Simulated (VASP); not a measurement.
A cell of Li2Se (antifluorite) near equilibrium:

```
CELL_PARAMETERS angstrom
      0.00000     2.97898     2.97898
      2.97898     0.00000     2.97898
      2.97898     2.97898     0.00000
ATOMIC_POSITIONS crystal
  Li 0.25000 0.25000 0.25000
  Li 0.75000 0.75000 0.75000
  Se 0.00000 0.00000 0.00000
```

The numbers are results of PBEsol GGA, VASP's PBE PAW potentials (set 64) (plane waves; VASP), not measurements.

```
run               ΔE (meV/atom)    σxx    σyy    σzz  largest shear component, with its sign (GPa)  largest force (eV/Å)  gap (eV)
----------------  -------------  -----  -----  -----  --------------------------------------------  --------------------  --------
as it is                    0.0  -0.22  -0.22  -0.22                                          0.00                 0.000      2.81
after one change            0.0  -0.13  -0.13   0.12                                          0.00                 0.000      2.78
```
Stress is in GPa, positive when the cell is compressed; gaps are those on the k-mesh, and 0.00 means metallic.

Question: Name the change that produced these shifts.
A) isotropic strain of +3.0 %
B) uniaxial strain of -0.5 % along z
C) uniaxial strain of +1.5 % along x
D) shear strain γ_xy = +2.0 %

Answer: B, uniaxial strain of -0.5 % along z

The compound is Li2Se in the antifluorite structure.
